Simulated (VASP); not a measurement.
All values below come from PBEsol GGA, VASP's PBE PAW potentials (set 64) (plane waves; VASP).

VASP ran on this input.

**POSCAR**
```
AlSb
1.0
  0.0000000000   2.9469443646   2.9469443646
  2.9469443646   0.0000000000   2.9469443646
  2.9469443646   2.9469443646   0.0000000000
Al Sb
1 1
Cart
  0.0000000000   0.0000000000   0.0000000000
  1.4734721823   1.4734721823   1.4734721823
```

INCAR:
```
SYSTEM = AlSb
PREC = Accurate
ENCUT = 500
EDIFF = 1E-6
NELM = 100
ALGO = Normal
LREAL = .FALSE.
LASPH = .TRUE.
ISMEAR = 0
SIGMA = 0.05
GGA = PS
LMAXMIX = 4
LWAVE = .FALSE.
LCHARG = .FALSE.
IBRION = 2
ISIF = 3
NSW = 40
EDIFFG = -0.02
PSTRESS = 200
```

KPOINTS:
```
kpoints
0
Gamma
 8 8 8
0 0 0
```

POTCAR, in this order: Al Sb (PBE.64 set). Program: vasp_std.

Energy and stress use the plane-wave basis of the starting cell. Unless said otherwise, spin-orbit coupling is left out, though it shifts the bands of the heavy elements here.

Problem. Estimate the energy per atom (σ→0), volume per atom, band gap (on the k-mesh).

Solution. 
| Item | Result |
|---|---|
| energy per atom (σ→0) | -4.130 eV/atom |
| band gap (on the k-mesh) | 0.64 eV |
| volume per atom | 23.39 Å³/atom |

### OSZICAR
```
...
DAV:   7    -0.828058929849E+01    0.22448E-06   -0.33393E-06   576   0.132E-02
   3 F= -.24206070E+01 E0= -.24206070E+01  d E =-.148704E+00
       N       E                     dE             d eps       ncg     rms          rms(c)
DAV:   1    -0.826028173468E+01    0.20308E-01   -0.33793E-03   592   0.321E-01    0.519E-02
DAV:   2    -0.826019242833E+01    0.89306E-04   -0.15038E-04   520   0.782E-02    0.306E-02
DAV:   3    -0.826015880206E+01    0.33626E-04   -0.11183E-04   552   0.512E-02    0.911E-03
DAV:   4    -0.826015830770E+01    0.49436E-06   -0.28931E-06   464   0.130E-02
   4 F= -.24209210E+01 E0= -.24209210E+01  d E =-.149018E+00
```

The structure was generated: AlSb was put into the zinc blende type (F-43m), its known phase at ambient pressure. This run relaxes it under an external pressure of 20 GPa, where real AlSb has already gone over to a denser, metallic phase, so the gap is that of a metastable crystal. The F and E0 values in OSZICAR include the pressure–volume term (they are enthalpies per cell); the energy in the table leaves it out. Symmetry was kept, so distortions that lower it aren't found.
